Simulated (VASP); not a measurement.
Output of a VASP run:

OSZICAR:
```
       N       E                     dE             d eps       ncg     rms          rms(c)
DAV:   1     0.476240989911E+03    0.47624E+03   -0.21642E+04  2508   0.167E+03
DAV:   2     0.996838637483E+01   -0.46627E+03   -0.45699E+03  2518   0.479E+02
DAV:   3    -0.504506683814E+02   -0.60419E+02   -0.58796E+02  3884   0.163E+02
DAV:   4    -0.528032115886E+02   -0.23525E+01   -0.23401E+01  3026   0.320E+01
DAV:   5    -0.528703884364E+02   -0.67177E-01   -0.67066E-01  3376   0.548E+00    0.512E+01
DAV:   6    -0.463313871200E+02    0.65390E+01   -0.46260E+01  3769   0.610E+01    0.227E+01
DAV:   7    -0.457042684618E+02    0.62712E+00   -0.58440E+00  3803   0.284E+01    0.151E+01
DAV:   8    -0.455645071515E+02    0.13976E+00   -0.59101E-01  3991   0.859E+00    0.861E-01
DAV:   9    -0.455606923317E+02    0.38148E-02   -0.29447E-02  3027   0.128E+00    0.458E-01
DAV:  10    -0.455586755578E+02    0.20168E-02   -0.71575E-03  3382   0.974E-01    0.142E-01
DAV:  11    -0.455585430700E+02    0.13249E-03   -0.13272E-03  3052   0.264E-01    0.506E-02
DAV:  12    -0.455585373670E+02    0.57030E-05   -0.85362E-05  3844   0.123E-01    0.240E-02
DAV:  13    -0.455585377828E+02   -0.41578E-06   -0.95399E-06  2977   0.241E-02
   1 F= -.45558538E+02 E0= -.45558838E+02  d E =-.455585E+02
       N       E                     dE             d eps       ncg     rms          rms(c)
DAV:   1    -0.455566927959E+02    0.18446E-02   -0.10154E+00  2508   0.775E+00    0.409E-01
DAV:   2    -0.455591604683E+02   -0.24677E-02   -0.28578E-02  3339   0.146E+00    0.285E-01
DAV:   3    -0.455590177633E+02    0.14271E-03   -0.36437E-04  3355   0.193E-01    0.184E-01
DAV:   4    -0.455589503895E+02    0.67374E-04   -0.25647E-04  3281   0.141E-01    0.214E-02
DAV:   5    -0.455589549479E+02   -0.45585E-05   -0.56367E-05  2738   0.547E-02    0.120E-02
DAV:   6    -0.455589545892E+02    0.35871E-06   -0.10545E-06  1791   0.126E-02
   2 F= -.45558955E+02 E0= -.45559233E+02  d E =-.416806E-03
       N       E                     dE             d eps       ncg     rms          rms(c)
DAV:   1    -0.455591788577E+02   -0.22391E-03   -0.19352E-01  2506   0.338E+00    0.180E-01
DAV:   2    -0.455596475205E+02   -0.46866E-03   -0.53815E-03  3320   0.635E-01    0.125E-01
DAV:   3    -0.455596201051E+02    0.27415E-04   -0.69042E-05  3268   0.800E-02    0.801E-02
DAV:   4    -0.455596070758E+02    0.13029E-04   -0.51730E-05  3266   0.641E-02    0.821E-03
DAV:   5    -0.455596076216E+02   -0.54579E-06   -0.10914E-05  2573   0.239E-02    0.543E-03
DAV:   6    -0.455596074945E+02    0.12708E-06   -0.19296E-07  1480   0.521E-03
   3 F= -.45559607E+02 E0= -.45559893E+02  d E =-.106971E-02
       N       E                     dE             d eps       ncg     rms          rms(c)
DAV:   1    -0.455604324485E+02   -0.82483E-03   -0.75234E-02  2500   0.219E+00    0.208E-01
DAV:   2    -0.455600484272E+02    0.38402E-03   -0.16916E-03  3467   0.379E-01    0.134E-01
DAV:   3    -0.455598845310E+02    0.16390E-03   -0.25288E-04  3382   0.130E-01    0.348E-02
DAV:   4    -0.455598786569E+02    0.58741E-05   -0.29719E-05  3138   0.442E-02    0.118E-02
DAV:   5    -0.455598782704E+02    0.38651E-06   -0.12103E-06  1584   0.114E-02
   4 F= -.45559878E+02 E0= -.45560175E+02  d E =-.270776E-03
```

File OUTCAR:
```
------------------------ aborting loop because EDIFF is reached ----------------------------------------
  FORCE on cell =-STRESS in cart. coord.  units (eV):
  Direction    XX          YY          ZZ          XY          YZ          ZX
  --------------------------------------------------------------------------------------
  Total        0.0952587      0.0952587      0.0982598     -0.0000000      0.0000000      0.0000000
  in kB        2.4000303      2.4000303      2.4756427     -0.0000000      0.0000000      0.0000000
  external PRESSURE =       2.4252344 kB  Pullay stress =       0.0000000 kB
  volume of cell :       63.59
      direct lattice vectors                 reciprocal lattice vectors
     4.483401564 -0.000000000  0.000000000     0.223044933  0.000000000  0.000000000
    -0.000000000  4.483401564  0.000000000     0.000000000  0.223044933  0.000000000
     0.000000000  0.000000000  3.163611022     0.000000000  0.000000000  0.316094486
  FREE ENERGIE OF THE ION-ELECTRON SYSTEM (eV)
  ---------------------------------------------------
  free  energy   TOTEN  =       -45.5598782704 eV

  energy  without entropy=      -45.5607690199  energy(sigma->0) =      -45.56017519

 reached required accuracy - stopping structural energy minimisation
```
(Selected blocks of OUTCAR.)

### POSCAR
```
IrO2
1
    4.4819046225     0.0000000000     0.0000000000
   -0.0000000000     4.4819046225     0.0000000000
    0.0000000000     0.0000000000     3.1686587671
Ir O
2 4
Direct
  0.0000000000   0.0000000000   0.0000000000
  0.5000000000   0.5000000000   0.5000000000
  0.3095648507   0.3095648507   1.0000000000
  0.1904351493   0.8095648507   0.5000000000
  0.6904351493   0.6904351493   0.0000000000
  0.8095648507   0.1904351493   0.5000000000
```

Task: Reconstruct the remaining input files.

Result: One answer among several that fit: the input of the run itself, PBEsol GGA, plane waves, VASP's PBE PAW potentials (set 64).

**KPOINTS**
```
Automatic mesh
0
Gamma
6 6 9
0 0 0
```

**INCAR**
```
SYSTEM  =  IrO2
PREC  =  Accurate; ENCUT  =  520; LREAL  =  .False.
LASPH  =  .True.
EDIFF  =  1E-6; NELM  =  100; ALGO  =  Normal
LMAXMIX  =  6
ISMEAR  =  1; SIGMA  =  0.1
GGA  =  PS
IBRION  =  2; NSW  =  60; ISIF  =  3
EDIFFG  =  -0.02
LWAVE  =  .False.; LCHARG  =  .False.
```

POTCAR, in this order: Ir O (PBE.64 set). Program: vasp_std.

The structure comes from a measured IrO2 entry (P4_2/mnm) of the Crystallography Open Database, whose conditions weren't checked. This run relaxes it. Symmetry was kept, so distortions that lower it aren't found. The start is the result of an earlier pass.
